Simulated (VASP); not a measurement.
# Si₅₂P: relaxation of the atoms

Si₅₂P, defect, 53 atoms in the cell. PBE; PAW potentials P, Si (PBE set).

## Input

INCAR:
```
SYSTEM = Si52P
GGA      = PE             ! functional
PREC     = Normal         ! precision mode
ENCUT    = 300            ! plane-wave cutoff, eV
EDIFF    = 1E-6           ! SCF threshold, eV
ISMEAR   = 0              ! smearing method
SIGMA    = 0.02           ! smearing width, eV
LREAL    = Auto         
LASPH    = .TRUE.         ! aspherical terms in the spheres
ALGO     = Normal         ! electronic algorithm
NELM     = 100            ! most SCF steps
IBRION   = 2              ! ionic algorithm
NSW      = 80             ! ionic steps
EDIFFG   = -0.02          ! ionic threshold
ISIF     = 2              ! what is computed and relaxed
NCORE    = 2            
LWAVE    = .FALSE.        ! write WAVECAR
LCHARG   = .FALSE.        ! write CHGCAR
ISPIN    = 2              ! spin polarisation
MAGMOM   = 0.14 0.14 0 0.14 0 0 0 0 0 0.14 0 0 0 0 0 0 0 0 0 0 0 0 0 0 0 0 0 0 0.14 0 0 0 0.14 0 0 0 0 0 0 0 0 0 0 0 0.14 0 0 0 0 0 0 0 0 ! initial moments
LORBIT   = 11             ! projections on sites
NUPDOWN  = 1              ! fixed moment
```

KPOINTS:
```
k-points
0
Gamma
  1 1 1
```

POSCAR:
```
Si52P
1.0
    0.0000000000      8.1655535595      8.1655535595
    8.1655535595      0.0000000000      8.1655535595
    8.1655535595      8.1655535595      0.0000000000
P Si
1 52
Direct
    0.1705990000      0.1688470000      0.1620920000
    0.1624310000      0.1708830000      0.4982050000
    0.1666670000      0.1666670000      0.8333330000
    0.1695490000      0.5029060000      0.1646490000
    0.1666670000      0.5000000000      0.5000000000
    0.1666670000      0.5000000000      0.8333330000
    0.1666670000      0.8333330000      0.1666670000
    0.1666670000      0.8333330000      0.5000000000
    0.1666670000      0.8333330000      0.8333330000
    0.4991730000      0.1597120000      0.1703440000
    0.5000000000      0.1666670000      0.5000000000
    0.5000000000      0.1666670000      0.8333330000
    0.5000000000      0.5000000000      0.1666670000
    0.5000000000      0.5000000000      0.5000000000
    0.5000000000      0.5000000000      0.8333330000
    0.5000000000      0.8333330000      0.1666670000
    0.5000000000      0.8333330000      0.5000000000
    0.5000000000      0.8333330000      0.8333330000
    0.8333330000      0.1666670000      0.1666670000
    0.8333330000      0.1666670000      0.5000000000
    0.8333330000      0.1666670000      0.8333330000
    0.8333330000      0.5000000000      0.1666670000
    0.8333330000      0.5000000000      0.5000000000
    0.8333330000      0.5000000000      0.8333330000
    0.8333330000      0.8333330000      0.1666670000
    0.8333330000      0.8333330000      0.5000000000
    0.8333330000      0.8333330000      0.8333330000
    0.2500000000      0.2500000000      0.5833330000
    0.2448420000      0.2497240000      0.9163820000
    0.2500000000      0.5833330000      0.2500000000
    0.2500000000      0.5833330000      0.5833330000
    0.2500000000      0.5833330000      0.9166670000
    0.2496800000      0.9165430000      0.2499870000
    0.2500000000      0.9166670000      0.5833330000
    0.2500000000      0.9166670000      0.9166670000
    0.5833330000      0.2500000000      0.2500000000
    0.5833330000      0.2500000000      0.5833330000
    0.5833330000      0.2500000000      0.9166670000
    0.5833330000      0.5833330000      0.2500000000
    0.5833330000      0.5833330000      0.5833330000
    0.5833330000      0.5833330000      0.9166670000
    0.5833330000      0.9166670000      0.2500000000
    0.5833330000      0.9166670000      0.5833330000
    0.5833330000      0.9166670000      0.9166670000
    0.9123220000      0.2446410000      0.2511890000
    0.9166670000      0.2500000000      0.5833330000
    0.9166670000      0.2500000000      0.9166670000
    0.9166670000      0.5833330000      0.2500000000
    0.9166670000      0.5833330000      0.5833330000
    0.9166670000      0.5833330000      0.9166670000
    0.9166670000      0.9166670000      0.2500000000
    0.9166670000      0.9166670000      0.5833330000
    0.9166670000      0.9166670000      0.9166670000
```

Commands:
```
cat potpaw_PBE.64/P/POTCAR potpaw_PBE.64/Si/POTCAR > POTCAR
mpirun -np 4 vasp_gam > vasp.out
```

## Result

- Ionic steps: 61
- SCF steps in all: 408

Ionic steps, some left out:

| Energy (eV) | Largest force (eV/A) | SCF steps |
|---|---|---|
| -269.32821 | 1.3718 | 18 |
| -269.57630 | 0.3634 | 7 |
| -269.62770 | 0.2336 | 7 |
| -269.65198 | 0.1870 | 7 |
| -269.67841 | 0.1240 | 7 |
| -269.69007 | 0.1043 | 6 |
| -269.69543 | 0.0844 | 6 |
| -269.69972 | 0.0729 | 6 |
| -269.70638 | 0.1038 | 7 |
| -269.71163 | 0.0644 | 7 |
| -269.80697 | 0.1763 | 6 |
| -269.82934 | 0.1402 | 6 |
| -269.84502 | 0.0967 | 6 |
| -269.85005 | 0.0552 | 6 |
| -269.85415 | 0.0553 | 6 |
| -269.85775 | 0.0479 | 6 |
| -269.85970 | 0.0455 | 6 |
| -269.86143 | 0.0387 | 6 |
| -269.86242 | 0.0264 | 5 |
| -269.86279 | 0.0164 | 5 |

VASP 6.6.1 took 599 s on 4 cores (AMD EPYC 9R45 (Zen 5)), a shared host.
